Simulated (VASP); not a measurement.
A convergence study with VASP on Cu3Au (L1_2): one setting is varied, all else stays as given below, so the limit is that of these other settings. The cell's lengths are 1 % over those of the tabulated start and one atom is moved, so it is off equilibrium.

```yaml
crystal:
  lattice:
    - [3.78750, 0.00000, 0.00000]
    - [0.00000, 3.78750, 0.00000]
    - [0.00000, 0.00000, 3.78750]
  atoms:
    - { symbol: Cu, position: [0.00000, 0.50000, 0.50000] }
    - { symbol: Cu, position: [0.50000, 0.00000, 0.50000] }
    - { symbol: Cu, position: [0.50000, 0.50000, 0.00000] }
    - { symbol: Au, position: [0.01600, 0.00000, 0.00000] }
```

The numbers are results of PBE GGA, VASP's PBE PAW potentials (set 64) (plane waves; VASP 6.6.1), not measurements. The tightest run used: 1000 eV cut-off, 9×9×9 Γ-centred mesh, first-order Methfessel-Paxton smearing of 0.10 eV, potentials Cu Au.

```tsv
setting	E (eV/atom)	pressure (GPa)	plane waves
ENCUT = 150	14.7633	-1453.13	251
ENCUT = 200	-2.2415	-204.77	365
ENCUT = 250	-3.5724	-26.59	499
ENCUT = 300	-3.6491	-2.33	656
ENCUT = 350	-3.6510	-0.58	818
ENCUT = 400	-3.6475	-0.85	1021
ENCUT = 450	-3.6464	-0.73	1197
```

**Question.** These are the cheaper rows. Estimate the results at ENCUT = 1000, and how far the last row shown lies from them.

**Answer.** 
```
quantity        tightest run  last row shown is off by
--------------  ------------  ------------------------
E (eV/atom)          -3.6467                    0.0003
pressure (GPa)         -0.28                     -0.45
```

Left out are rungs that failed or repeat a setting and relaxations that didn't move; long series are thinned to 24 rows.

The compound is Cu3Au in the L1_2 structure. The cell was not relaxed at this level, it is distorted from the ideal structure.
